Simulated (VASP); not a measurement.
# Cs2LiSbF6 (P1) in VASP: single point with r2SCAN

Aim: the single point of Cs2LiSbF6 with r2SCAN.

Program: VASP 6.6.1. These are calculated values, not measurements. Logs are shortened: lines on timing, memory, paths and dates and some standing lists are left out, and cuts for length are marked.

## 1. The cell of the first run

The typed cell holds 10 atoms: a = 6.253 Å, b = 6.245 Å, c = 5.194 Å, α = 89.75°, β = 89.15°, γ = 59.70°.

## 2. Single point, r2SCAN

POSCAR

```
Cs2LiSbF6
1.0
    3.1142554900      5.4221812800      0.0469541700
   -3.1066618300      5.4177961400      0.0136577200
    0.0270999000      0.0284811900      5.1936208300
Li Cs F Sb
1 2 6 1
Direct
    0.0205810000      0.9964590000      0.5067620000
    0.3106440000      0.3802530000      0.2627040000
    0.6906270000      0.6507630000      0.7284720000
    0.1417750000      0.1532820000      0.7559160000
    0.7341080000      0.1138580000      0.7429180000
    0.1237990000      0.7063210000      0.7402010000
    0.2549120000      0.8780980000      0.2336690000
    0.8736910000      0.8686670000      0.2452190000
    0.8724810000      0.2354750000      0.2235620000
    0.0530160000      0.9748720000      0.0122920000
```

INCAR.step1

```
PREC = Accurate
ENCUT = 520
ISMEAR = -1
SIGMA = 0.1
LREAL = False
LASPH = True
NELM = 100
NBANDS = 45
ISYM = 0
GGA = PE
ALGO = Normal
EDIFF = 1E-4
LWAVE = True
LCHARG = False
```

INCAR.step2

```
PREC = Accurate
ENCUT = 520
EDIFF = 1E-7
ISMEAR = -1
SIGMA = 0.1
LREAL = False
LASPH = True
NELM = 100
ALGO = Normal
ISIF = 2
LWAVE = False
LCHARG = False
METAGGA = R2SCAN
LMIXTAU = True
NBANDS = 45
ISYM = 0
ISTART = 1
```

KPOINTS

```
Automatic mesh
0
Gamma
  4 4 4
  0.5 0.5 0.5
```

Potentials or basis: VASP PAW PBE potentials, release 64 (Li_sv, Cs_sv, F, Sb).

Run with:

```console
$ cat potpaw_PBE.64/Li_sv/POTCAR potpaw_PBE.64/Cs_sv/POTCAR potpaw_PBE.64/F/POTCAR potpaw_PBE.64/Sb/POTCAR > POTCAR
$ cp INCAR.step1 INCAR
$ mpirun -np 1 vasp_std > vasp.out
$ cp INCAR.step2 INCAR
$ mpirun -np 1 vasp_std > vasp.out
```

OUTCAR:

```text
PREC = Accurate
   ENCUT = 520
   EDIFF = 1E-7
   ISMEAR = -1
   LREAL = False
   LASPH = True
   NELM = 100
   ISIF = 2
   METAGGA = R2SCAN
   ISYM = 0
   ISTART = 1

 ion  position               nearest neighbor table
   1  0.021  0.996  0.507-   7 1.89   5 1.97   9 1.97   6 2.00   4 2.00   8 2.03  10 2.57  10 2.63

   2  0.311  0.380  0.263-  10 3.47
   3  0.691  0.651  0.728-
   4  0.142  0.153  0.756-  10 1.98   1 2.00
   5  0.734  0.114  0.743-   1 1.97  10 2.24
   6  0.124  0.706  0.740-   1 2.00  10 2.06
   7  0.255  0.878  0.234-  10 1.60   1 1.89
   8  0.874  0.869  0.245-  10 1.97   1 2.03
   9  0.872  0.235  0.224-  10 1.80   1 1.97
  10  0.053  0.975  0.012-   7 1.60   9 1.80   8 1.97   4 1.98   6 2.06   5 2.24   1 2.57   1 2.63
                             2 3.47

IMPORTANT INFORMATION: All symmetrisations will be switched off!
NOSYMM: (Re-)initialisation of all symmetry stuff for point group C_1.

----------------------------------------------------------------------------------------

                                     Primitive cell

  volume of cell :     175.1045

  direct lattice vectors                    reciprocal lattice vectors
     3.114255490  5.422181280  0.046954170     0.160690236  0.092146061 -0.001343787
    -3.106661830  5.417796140  0.013657720    -0.160814884  0.092361909  0.000332618
     0.027099900  0.028481190  5.193620830    -0.001029862 -0.001075954  0.192555172

  length of vectors
     6.253066590  6.245322191  5.193769624     0.185240531  0.185451502  0.192560932

  position of ions in fractional coordinates (direct lattice)
     0.020581000  0.996459000  0.506762000
     0.310644000  0.380253000  0.262704000
     0.690627000  0.650763000  0.728472000
     0.141775000  0.153282000  0.755916000
     0.734108000  0.113858000  0.742918000
     0.123799000  0.706321000  0.740201000
     0.254912000  0.878098000  0.233669000
     0.873691000  0.868667000  0.245219000
     0.872481000  0.235475000  0.223562000
     0.053016000  0.974872000  0.012292000

  ion indices of the primitive-cell ions
   primitive index   ion index
                 1           1
                 2           2
                 3           3
                 4           4
                 5           5
                 6           6
                 7           7
                 8           8
                 9           9
                10          10

----------------------------------------------------------------------------------------

 KPOINTS: Automatic mesh

Automatic generation of k-mesh.
 Grid dimensions read from file:
 generate k-points for:    4    4    4

 Generating k-lattice:

  Cartesian coordinates                     Fractional coordinates (reciprocal lattice)
     0.040172559  0.023036515 -0.000335947     0.250000000 -0.000000000  0.000000000
    -0.040203721  0.023090477  0.000083154    -0.000000000  0.250000000 -0.000000000
    -0.000257465 -0.000268988  0.048138793     0.000000000  0.000000000  0.250000000

  Length of vectors
     0.046310133  0.046362876  0.048140233

  Shift w.r.t. Gamma in fractional coordinates (k-lattice)
     0.500000000  0.500000000  0.500000000

 Subroutine IBZKPT returns following result:
 ===========================================

 Found     32 irreducible k-points:

 Following reciprocal coordinates:
            Coordinates               Weight
  0.125000  0.125000  0.125000      2.000000
  0.375000  0.125000  0.125000      2.000000
 -0.375000  0.125000  0.125000      2.000000
 -0.125000  0.125000  0.125000      2.000000
  0.125000  0.375000  0.125000      2.000000
  0.375000  0.375000  0.125000      2.000000
[... 16 lines left out ...]
 -0.375000  0.375000  0.375000      2.000000
 -0.125000  0.375000  0.375000      2.000000
 [... further k-points ...]
   k-points           NKPTS =     32   k-points in BZ     NKDIM =     32   number of bands    NBANDS=     45
   number of dos      NEDOS =    301   number of ions     NIONS =     10
   total plane-waves  NPLWV =  92160
   dimension x,y,z NGX =    48 NGY =   48 NGZ =   40
   dimension x,y,z NGXF=    96 NGYF=   96 NGZF=   80
   ions per type =               1   2   6   1
   NGX,Y,Z   is equivalent  to a cutoff of  12.76, 12.78, 12.80 a.u.
   NGXF,Y,Z  is equivalent  to a cutoff of  25.52, 25.55, 25.61 a.u.
 SYSTEM =  unknown system
   PREC   = accura    normal or accurate (medium, high low for compatibility)
   ISTART =      1    job   : 0-new  1-cont  2-samecut
   ICHARG =      0    charge: 1-file 2-atom 10-const
   ISPIN  =      1    spin polarized calculation?
   LNONCOLLINEAR =      F non collinear calculations
   LSORBIT =      F    spin-orbit coupling
   LASPH  =      T    aspherical Exc in radial PAW
   ENCUT  =  520.0 eV  38.22 Ry    6.18 a.u.  11.63 11.61  9.66*2*pi/ulx,y,z
   NELM   =    100;   NELMIN=  2; NELMDL=  0     # of ELM steps
   EDIFF  = 0.1E-06   stopping-criterion for ELM
   LREAL  =      F    real-space projection
   EDIFFG = 0.1E-05   stopping-criterion for IOM
   NSW    =      0    number of steps for IOM
   IBRION =     -1    ionic relax: 0-MD 1-quasi-New 2-CG
   NFREE  =      0    steps in history (QN), initial steepest desc. (CG)
   ISIF   =      2    stress and relaxation
   ISYM   =      0    0-nonsym 1-usesym 2-fastsym
   POTIM  = 0.5000    time-step for ionic-motion
   TEBEG  =    0.0;   TEEND  =   0.0 temperature during run
   PSTRESS=    0.0 pullay stress
   NELECT =      68.0000    total number of electrons
   NUPDOWN=      -1.0000    fix difference up-down
   EMIN   =  10.00;   EMAX   =-10.00  energy-range for DOS
   EFERMI =   0.00;   METHOD = LEGACY
   ISMEAR =    -1;   SIGMA  =   0.10  broadening in eV -4-tet -1-fermi 0-gaus
   EFERMI_NEDOS =   21; number of points for ismear=-14 and -15
   IALGO  =     38    algorithm
   IMIX   =      4    mixing-type and parameters
     AMIX     =   0.40;   BMIX     =  1.00
     AMIX_MAG =   1.60;   BMIX_MAG =  1.00
  volume/ion in A,a.u.               =      17.51       118.17
  Fermi-wavevector in a.u.,A,eV,Ry     =   1.194388  2.257066 19.409555  1.426562
  Thomas-Fermi vector in A             =   2.330379
   LORBIT       =      0    0 simple, 1 ext, 2 COOP (PROOUT), +10 PAW based schemes
   METAGGA = R2SCAN    functional components
   LHFCALC =     F    Hartree Fock is set to
   AEXX    =    0.0000 exact exchange contribution
   IVDW    =     0    specifies the selected vdW correction
   LEPSILON=     F    determine dielectric tensor
   LRPA    =     F    only Hartree local field effects (RPA)
 non-spin polarized calculation
  energy-cutoff  :      520.00
  volume of cell :      175.10
 maximum number of plane-waves:      4730
 NGX is ok and might be reduce to    48
   NGX = 23   NGY = 23   NGZ = 19

 number of electron      68.0000012 magnetization

 Free energy of the ion-electron system (eV)
  ---------------------------------------------------
  ext. energy  EPLUGINS =         0.00000000
  ---------------------------------------------------
  free energy    TOTEN  =      -117.63043784 eV

  energy without entropy =     -117.63041977  energy(sigma->0) =     -117.63042880

 E-fermi :   5.6445     XC(G=0):  -9.4066

 val. band max:        4.5127579869   @ k =  -0.3750   0.3750   0.3750
 cond. band min:       6.7570169621   @ k =  -0.1250   0.1250   0.1250
 fundamental gap:      2.2442589752
 Fermi energy:         5.6444887697

 k-point     1 :       0.1250    0.1250    0.1250
  band No.  band energies     occupation
      1     -44.1296      2.00000
      2     -26.6053      2.00000
      3     -24.2466      2.00000
      4     -22.7563      2.00000
      5     -22.6373      2.00000
      6     -21.7808      2.00000
[... 37 lines left out ...]
     44      10.4436      0.00000
     45      10.8134      0.00000

 k-point     2 :       0.3750    0.1250    0.1250
  band No.  band energies     occupation
      1     -44.1296      2.00000
      2     -26.6040      2.00000
      3     -24.2481      2.00000
      4     -22.7574      2.00000
      5     -22.6322      2.00000
      6     -21.7775      2.00000
[... 37 lines left out ...]
     44      10.3742      0.00000
     45      10.6752      0.00000

 k-point     3 :      -0.3750    0.1250    0.1250
  band No.  band energies     occupation
      1     -44.1296      2.00000
      2     -26.6031      2.00000
      3     -24.2497      2.00000
      4     -22.7564      2.00000
      5     -22.6297      2.00000
      6     -21.7762      2.00000
[... 37 lines left out ...]
     44      10.2891      0.00000
     45      10.9596      0.00000

 k-point     4 :      -0.1250    0.1250    0.1250
  band No.  band energies     occupation
      1     -44.1296      2.00000
      2     -26.6046      2.00000
      3     -24.2483      2.00000
      4     -22.7556      2.00000
      5     -22.6349      2.00000
      6     -21.7797      2.00000
[... 901 lines left out ...]
     44      10.6092      0.00000
     45      10.7666      0.00000

 k-point    23 :      -0.3750    0.3750    0.3750
  band No.  band energies     occupation
      1     -44.1297      2.00000
      2     -26.6013      2.00000
      3     -24.2438      2.00000
      4     -22.7460      2.00000
      5     -22.6279      2.00000
      6     -21.8016      2.00000
[... 37 lines left out ...]
     44      10.4427      0.00000
     45      10.7974      0.00000

 k-point    24 :      -0.1250    0.3750    0.3750
  band No.  band energies     occupation
      1     -44.1297      2.00000
      2     -26.6011      2.00000
      3     -24.2454      2.00000
      4     -22.7440      2.00000
      5     -22.6277      2.00000
      6     -21.8028      2.00000
[... 37 lines left out ...]
     44      10.4444      0.00000
     45      10.9229      0.00000

 [... further k-points ...]

------------------------ aborting loop because EDIFF is reached ----------------------------------------

  FORCE on cell =-STRESS in cart. coord.  units (eV):
  Direction    XX          YY          ZZ          XY          YZ          ZX
  --------------------------------------------------------------------------------------
  -------------------------------------------------------------------------------------
  Total       28.6951294     20.7025705     39.2947820      1.7942672      8.4411622      9.0847602
  in kB      262.5556458    189.4250658    359.5406984     16.4172451     77.2352257     83.1240400
  external PRESSURE =     270.5071367 kB  Pullay stress =       0.0000000 kB

 VOLUME and BASIS-vectors are now :
 -----------------------------------------------------------------------------
  energy-cutoff  :      520.00
  volume of cell :      175.10
      direct lattice vectors                 reciprocal lattice vectors
     3.114255490  5.422181280  0.046954170     0.160690236  0.092146061 -0.001343787
    -3.106661830  5.417796140  0.013657720    -0.160814884  0.092361909  0.000332618
     0.027099900  0.028481190  5.193620830    -0.001029862 -0.001075954  0.192555172

 POSITION                                       TOTAL-FORCE (eV/Angst)
 -----------------------------------------------------------------------------------
     -3.01783      5.52464      2.64651        -0.622733     -0.720996      1.109831
     -0.20677      3.75198      1.38416         1.029072     -0.371584      0.277870
      0.14883      7.29115      3.82472        -0.115574      0.127653     -0.202312
     -0.01419      1.62071      3.93469        -0.882065      3.590774     -2.957117
      1.95261      4.61849      3.89446        -1.566366     -0.412267     -0.765131
     -1.78870      4.51905      3.85978         2.543758     -2.128577     -2.935740
     -1.92776      6.14619      1.23755        13.522474      8.913166     17.397706
      0.02889      9.45056      1.32646        -0.126843     -2.871476      1.749877
      1.99165      6.01287      1.20528        -5.871926      2.626965      4.055465
     -2.86316      5.56947      0.07964        -7.909798     -8.753658    -17.730449
 -----------------------------------------------------------------------------------
    total drift:                               -0.006226      0.041650     -0.010824

  FREE ENERGIE OF THE ION-ELECTRON SYSTEM (eV)
  ---------------------------------------------------
  free  energy   TOTEN  =      -117.6304378370 eV

  energy  without entropy=     -117.6304197728  energy(sigma->0) =     -117.63042880
```

It took 11 min on 1 thread of Intel Xeon 6975P-C (Granite Rapids), shared host; peak memory 0.45 GiB.

Results:

- Free energy: -117.6304 eV
- Largest force: 23.769 eV/Å
- Band gap on the k mesh: 2.24 eV (least direct gap 2.46 eV)

Forces on the atoms (eV/Å):
```
Li   -0.623  -0.721   1.110
Cs    1.029  -0.372   0.278
Cs   -0.116   0.128  -0.202
F    -0.882   3.591  -2.957
F    -1.566  -0.412  -0.765
F     2.544  -2.129  -2.936
F    13.522   8.913  17.398
F    -0.127  -2.871   1.750
F    -5.872   2.627   4.055
Sb   -7.910  -8.754 -17.730
```

Caveat: the cutoff is under 1.25 times the usual one of these potentials, so pressure, stress and relaxed cells hold a basis-set (Pulay) error; the PAW data sets were made with another functional, which shifts forces and pressure a little; spin-orbit coupling is left out, which moves the levels of the heavy elements; a shifted mesh leaves out Γ, where band edges can lie.
